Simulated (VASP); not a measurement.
Here is the system:

```yaml
crystal:
  lattice:
    - [2.83792, 0.00000, 0.00000]
    - [0.00000, 2.80954, 0.00000]
    - [0.00000, 0.00000, 3.72073]
  atoms:
    - { symbol: Cu, position: [0.00000, 0.00000, 0.00000] }
    - { symbol: Au, position: [0.50000, 0.50000, 0.50000] }
```

The numbers are results of PBE GGA, VASP's PBE PAW potentials (set 64) (plane waves; VASP), not measurements. Settings: 480 eV cut-off, 12×12×10 Γ-centred mesh, first-order Methfessel-Paxton smearing of 0.10 eV, potentials Cu Au.

Question: Give the stress tensor in GPa (positive for a compressed cell).

Answer: 
```
2.15  0.00  0.00
0.00  2.63  0.00
0.00  0.00  0.28
```
The pressure is its mean diagonal, 1.69 GPa.

The compound is CuAu in the L1_0 structure. This cell was strained or had an atom moved on purpose.
